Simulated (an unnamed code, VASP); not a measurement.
# Al5InGa8N14 (GaN/AlInN (0001) stack, 4 of 24 barrier cations In): VASP beside the unnamed code, part 2 of 2

One calculation is typed for both programs; each brings its own data sets. How far apart do they land? The structure shown is the start of the unnamed-code relaxation below; VASP solves that cell, so the two are compared at the walk's first step.

VASP 6.6.1 and the unnamed code.

So far: The starting structure; the unnamed code: relaxation, PBE.

**3. VASP: single point, PBE, start cell**

Level of this step: PBE; plane waves and PAW (Ga_d, N, Al, In_d) (VASP).

The same cell, functional, mesh and smearing now go to VASP, with its own data sets.

Lines of VASP's logs that name or quote its potential files are left out.

INCAR

```
SYSTEM = Al5InGa8N14
PREC = Accurate
ENCUT = 520
EDIFF = 1E-06
NELM = 120
ISMEAR = -1
SIGMA = 0.025
LREAL = Auto
ALGO = Normal
GGA = PE
NBANDS = 496
LORBIT = 11
LWAVE = .FALSE.
LCHARG = .FALSE.
ISIF = 2
LASPH = .TRUE.
GGA_COMPAT = .FALSE.
EFERMI = MIDGAP
KPAR = 4
```

POSCAR

```
Al5InGa8N14
1.0
    6.4400000000      0.0000000000      0.0000000000
   -3.2200000000      5.5772000000      0.0000000000
    0.0000000000      0.0000000000     35.9600000000
Ga N Al In
32 56 20 4
Direct
    0.1696336883      0.3316897368      0.0175806452
    0.0030463048      0.9979559636      0.0907897664
    0.1654043392      0.3322993617      0.1639905451
    0.0008820940      0.0015778527      0.2359093437
    0.1678580538      0.3314925052      0.3091796440
    0.9978627168      0.9989241914      0.3817992214
    0.1643902648      0.3339668651      0.4556395996
    0.0005379979      0.0045542566      0.5278309232
    0.1672878998      0.8336441225      0.0175194661
    0.0030460531      0.5005020440      0.0905005562
    0.1659159920      0.8334468909      0.1632591769
    0.0017450964      0.5015957828      0.2359204672
    0.1660933624      0.8334289608      0.3086596218
    0.9990413342      0.4964677616      0.3820800890
    0.1655586298      0.8312414832      0.4554810901
    0.0042460386      0.5009144374      0.5273109010
    0.6692233051      0.3282292190      0.0175305895
    0.4998038832      0.9993903751      0.0912096774
    0.6641251749      0.3341820268      0.1637208009
    0.5016270904      0.0006454852      0.2364905451
    0.6725988508      0.3363157140      0.3095105673
    0.5032863983      0.0028150326      0.3819187987
    0.6611972859      0.3286057520      0.4542602892
    0.4974371509      0.9963960410      0.5282703003
    0.6627633147      0.8385390519      0.0179505006
    0.5001779673      0.4983683569      0.0907007786
    0.6685939270      0.8365667360      0.1636290323
    0.5040119254      0.5041418633      0.2366907675
    0.6649741561      0.8366563867      0.3091295884
    0.5014545713      0.5024743599      0.3821190211
[... 76 atom lines left out ...]
    0.6693957597      0.8359033207      0.8767908788
    0.5025309768      0.5030122642      0.9461902113
    0.0046837880      0.0040880729      0.8084788654
    0.4980619586      0.9966829233      0.8070689655
    0.4990986884      0.4981352650      0.6687791991
    0.6690029615      0.8315462956      0.7393103448
```

KPOINTS

```
Automatic mesh
0
Gamma
3 3 1
0 0 0
```

PAW data sets: Ga_d, N, Al and In_d (PBE family, release 64).

On the command line:

```bash
> mpirun -np 16 vasp_std
```

Numbers of over 12 decimals in the logs are rounded to 6 here.

Log:

```text
[banner, memory and clock lines left out]
running   16 mpi-ranks, on    1 nodes
[...]
|                                                                             |
|           W    W    AA    RRRRR   N    N  II  N    N   GGGG   !!!           |
|           W    W   A  A   R    R  NN   N  II  NN   N  G    G  !!!           |
|           W    W  A    A  R    R  N N  N  II  N N  N  G       !!!           |
|           W WW W  AAAAAA  RRRRR   N  N N  II  N  N N  G  GGG   !            |
|           WW  WW  A    A  R   R   N   NN  II  N   NN  G    G                |
|           W    W  A    A  R    R  N    N  II  N    N   GGGG   !!!           |
|                                                                             |
|     For optimal performance we recommend to set                             |
|       NCORE = 2 up to number-of-cores-per-socket                            |
|     NCORE specifies how many cores store one orbital (NPAR=cpu/NCORE).      |
|     This setting can greatly improve the performance of VASP for DFT.       |
|     The default, NCORE=1 might be grossly inefficient on modern             |
|     multi-core architectures or massively parallel machines. Do your        |
|     Unfortunately you need to use the default for GW and RPA                |
|     calculations (for HF NCORE is supported but not extensively tested      |
|     yet).                                                                   |
|                                                                             |

 LDA part: xc-table for (Slater+PW92), standard interpolation
 POSCAR, INCAR and KPOINTS ok, starting setup
[...]
entering main loop
       N       E                     dE             d eps       ncg     rms          rms(c)
DAV:   1     0.142063887740E+05    0.14206E+05   -0.28223E+05  4960   0.260E+03
DAV:   2     0.318264333169E+04   -0.11024E+05   -0.10416E+05  4960   0.766E+02
DAV:   3    -0.275956894022E+03   -0.34586E+04   -0.31907E+04  6208   0.299E+02
DAV:   4    -0.789962923496E+03   -0.51401E+03   -0.50130E+03  6288   0.118E+02
[...]
DAV:  18    -0.719544404328E+03   -0.12202E-05   -0.39807E-05  7776   0.333E-02    0.113E-02
DAV:  19    -0.719544404513E+03   -0.18506E-06   -0.16963E-05  6224   0.152E-02    0.443E-03
DAV:  20    -0.719544405040E+03   -0.52743E-06   -0.29936E-06  3912   0.109E-02
   1 F= -.71954441E+03 E0= -.71954441E+03  d E =-.528641E-14
```

OUTCAR, selected parts (step 3):

```text
  FREE ENERGIE OF THE ION-ELECTRON SYSTEM (eV)
  ---------------------------------------------------
  free  energy   TOTEN  =      -719.5444050402 eV

  energy  without entropy=     -719.5444050402  energy(sigma->0) =     -719.54440504
```

The gap is read on the k-mesh alone, so it is an upper bound where the band edges lie off the mesh.

**4. Comparison**

Known differences besides the potentials themselves: the cutoff is 420 eV in the unnamed code and 520 eV in VASP (PREC = Accurate, projectors in real space). Total energies have different zeros and are not compared.

Forces on 9 of the 112 atoms, those with the largest forces and the largest differences (eV/Å; atoms numbered as in POSCAR):

| atom | unnamed code x, y, z | VASP x, y, z |
| --- | --- | --- |
| N44 | 0.319, 0.374, 6.481 | 0.321, 0.376, 6.458 |
| N57 | -0.784, -4.978, -3.160 | -0.773, -4.987, -3.174 |
| N69 | 4.279, -2.611, -1.570 | 4.284, -2.616, -1.574 |
| N70 | -4.269, 2.454, -1.525 | -4.281, 2.461, -1.533 |
| N83 | 0.355, 4.436, -1.895 | 0.356, 4.448, -1.903 |
| N84 | 0.025, -5.050, 3.938 | 0.025, -5.059, 3.932 |
| N85 | 0.415, -4.521, 3.981 | 0.408, -4.535, 3.943 |
| In109 | 0.017, -0.632, -2.230 | 0.018, -0.643, -2.188 |
| In112 | 0.249, 0.259, -2.386 | 0.258, 0.243, -2.358 |

The forces differ by 6.2 meV/Å r.m.s., which is 0.6 % of the r.m.s. force of 1.056 eV/Å (both taken over all components).

**5. Outcome**

```yaml
r_m_s_force_difference_single_point_pbe_start_cell: 0.58 % of the r.m.s. force
```

**Reading.** The r.m.s. force difference is 0.58 % of the r.m.s. force (single point, PBE, start cell), within the 3 % picked in this series as the mark of a large difference. VASP runs on this material, other cells and data sets included, that failed, so that no pair exists: single point, PBE (timeout). Such differences can come from data sets, numerical settings and the points named under the comparisons, not from the functional's error against experiment.

[Lines on the potential files, build, host, timing and source positions are cut from VASP's logs without a mark.]

[Logs are printed without paths, hosts, clocks, repeated set-up lines and the standing remarks that a program may print on its own settings, such as how far it seeks lower states.]

[Hosts, paths, dates, database ids (printed as entryN), source tags and the programs' standing remarks are cut or masked in the printed files.]

[VASP runs that did not converge can be left out without a line of their own.]
